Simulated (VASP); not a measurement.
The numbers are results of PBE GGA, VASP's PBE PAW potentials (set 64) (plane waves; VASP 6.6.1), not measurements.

VASP ran on this input.

File KPOINTS:
```
Automatic mesh
0
Gamma
7 7 7
0 0 0
```

**POSCAR**
```
SrSe
1
    0.0000000000     3.1200000000     3.1200000000
    3.1200000000     0.0000000000     3.1200000000
    3.1200000000     3.1200000000     0.0000000000
Sr Se
1 1
Direct
  0.0000000000   0.0000000000   0.0000000000
  0.5000000000   0.5000000000   0.5000000000
```

INCAR:
```
! general
SYSTEM  = SrSe
PREC    = Accurate
ENCUT   = 400   ! plane-wave cut-off (eV)
LREAL   = .FALSE.   ! projection in real space or not
LASPH   = .TRUE.   ! aspherical one-centre terms
NELECT  = 15.5

! electronic loop
EDIFF   = 1E-6   ! SCF stop (eV)
NELM    = 100   ! most electronic steps
ALGO    = Normal   ! blocked Davidson
LMAXMIX = 4   ! l cut-off of mixed one-centre charges

! smearing
ISMEAR  = 0   ! Gaussian
SIGMA   = 0.05   ! width (eV)

! functional
GGA     = PE

! ions
ISIF    = 2

! output
LWAVE   = .FALSE.
LCHARG  = .FALSE.
```

POTCAR, in this order: Sr_sv Se (PBE.64 set). Program: vasp_std.

The run wrote:

File OSZICAR:
```
       N       E                     dE             d eps       ncg     rms          rms(c)
DAV:   1     0.635197399775E+02    0.63520E+02   -0.59670E+03   480   0.893E+02
DAV:   2    -0.595824142060E+01   -0.69478E+02   -0.65705E+02   572   0.192E+02
DAV:   3    -0.955634930395E+01   -0.35981E+01   -0.35679E+01   660   0.412E+01
DAV:   4    -0.972970847828E+01   -0.17336E+00   -0.17319E+00   732   0.837E+00
DAV:   5    -0.973130686154E+01   -0.15984E-02   -0.15983E-02   640   0.912E-01    0.146E+01
DAV:   6    -0.983939179305E+01   -0.10808E+00   -0.54398E-02   584   0.205E+00    0.831E+00
DAV:   7    -0.984960494177E+01   -0.10213E-01   -0.17377E-01   608   0.304E+00    0.943E-01
DAV:   8    -0.984949994052E+01    0.10500E-03   -0.97218E-03   648   0.601E-01    0.574E-01
DAV:   9    -0.984897013591E+01    0.52980E-03   -0.45654E-03   564   0.335E-01    0.163E-01
DAV:  10    -0.984944513761E+01   -0.47500E-03   -0.14315E-03   652   0.209E-01    0.183E-01
DAV:  11    -0.984940978403E+01    0.35354E-04   -0.29501E-04   612   0.928E-02    0.300E-02
DAV:  12    -0.984943236478E+01   -0.22581E-04   -0.93568E-05   708   0.489E-02    0.351E-02
DAV:  13    -0.984942916248E+01    0.32023E-05   -0.31091E-05   596   0.315E-02    0.544E-03
DAV:  14    -0.984942922798E+01   -0.65500E-07   -0.36937E-06   600   0.118E-02
   1 F= -.98494292E+01 E0= -.98483249E+01  d E =-.220861E-02
```

File OUTCAR:
```
------------------------ aborting loop because EDIFF is reached ----------------------------------------
  FORCE on cell =-STRESS in cart. coord.  units (eV):
  Direction    XX          YY          ZZ          XY          YZ          ZX
  --------------------------------------------------------------------------------------
  Total       -2.1610041     -2.1610041     -2.1610041     -0.0000000     -0.0000000      0.0000000
  in kB      -56.9996767    -56.9996767    -56.9996767     -0.0000000     -0.0000000      0.0000000
  external PRESSURE =     -56.9996767 kB  Pullay stress =       0.0000000 kB
  volume of cell :       60.74
      direct lattice vectors                 reciprocal lattice vectors
     0.000000000  3.120000000  3.120000000    -0.160256410  0.160256410  0.160256410
     3.120000000  0.000000000  3.120000000     0.160256410 -0.160256410  0.160256410
     3.120000000  3.120000000  0.000000000     0.160256410  0.160256410 -0.160256410
 POSITION                                       TOTAL-FORCE (eV/Angst)
 -----------------------------------------------------------------------------------
      0.00000      0.00000      0.00000         0.000000      0.000000      0.000000
      3.12000      3.12000      3.12000        -0.000000     -0.000000     -0.000000
 -----------------------------------------------------------------------------------
    total drift:                               -0.000000      0.000000      0.000000
  FREE ENERGIE OF THE ION-ELECTRON SYSTEM (eV)
  ---------------------------------------------------
  free  energy   TOTEN  =        -9.8494292280 eV

  energy  without entropy=       -9.8472206228  energy(sigma->0) =       -9.84832493
```
(Selected blocks of OUTCAR.)

The cell is charged, with a uniform compensating background.

The compound is SrSe in the rock salt structure. The cell was not relaxed at this level. The run is one of a series of settings (NELECT = 15.5 against the base run), some of them coarse on purpose.
